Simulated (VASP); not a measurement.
# BaS2 (space group C2/c): computed properties

The numbers are results of PBEsol GGA, VASP's PBE PAW potentials (set 64) (plane waves; VASP), not measurements.

- space group = C2/c (15)
- cell = a = 9.1208 Å, b = 4.7407 Å, c = 8.9961 Å, α = 90.00°, β = 117.76°, γ = 90.00°
- volume per atom = 28.69 Å³/atom
- band gap (over mesh and band path) = 1.46 eV
- smallest direct gap (over mesh and band path) = 1.52 eV
- band-edge character without spin-orbit coupling = indirect, L2 to Y2
- band gap with spin-orbit coupling = 1.45 eV
- density = 3.89 g/cm³

```cif
data_Ba4S8
_chemical_formula_sum 'Ba4 S8'
_space_group_name_H-M_alt 'C2/c'
_space_group_IT_number 15
_space_group_name_Hall '-C 2yc'
_cell_length_a 9.12078
_cell_length_b 4.74066
_cell_length_c 8.99606
_cell_angle_alpha 90.000
_cell_angle_beta 117.755
_cell_angle_gamma 90.000
loop_
_atom_site_label
_atom_site_type_symbol
_atom_site_symmetry_multiplicity
_atom_site_Wyckoff_symbol
_atom_site_fract_x
_atom_site_fract_y
_atom_site_fract_z
_atom_site_occupancy
Ba1 Ba 4 e 0.00000 0.14142 0.25000 1
S1 S 8 f 0.15944 0.35652 0.02137 1
```
(The calculation used a cell of 6 atoms; values per cell refer to that cell.)

Unless said otherwise, spin-orbit coupling is left out, though it shifts the bands of the heavy elements here.

The structure comes from a computed database's BaS2 entry (C2/c); how it stands against other phases isn't given here. It was relaxed first. Symmetry was kept, so distortions that lower it aren't found.
